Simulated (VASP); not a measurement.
BeO (wurtzite): the PBEsol highest Γ mode (no LO-TO splitting) against the volume, with shape and ions relaxed at each volume; PBEsol's own equilibrium is at 6.880 Å³/atom. VASP (PAW), 520 eV cut-off, 11×11×6 Γ-centred mesh, Gaussian smearing of 0.010 eV, potentials Be O.  Fit ln ω as a straight line in ln V.

```
V (Å³/atom)  ln(ω/cm⁻¹)
-----------  ----------
6.055            6.8878
6.261            6.8553
6.468            6.8253
6.674            6.7973
6.88             6.7710
7.087            6.7475
```

### Question
Fit the rows as the text says and predict the value at 7.293.

### Answer
The slope is -0.89, a mode Grüneisen parameter of 0.89. The line misses the rows by up to 0.0023 and gives 6.7196 at 7.293. The run gave 6.7256, +0.0060 from the line.

Left out are failed runs and those whose mesh is unfit for this quantity.

The compound is BeO in the wurtzite structure.
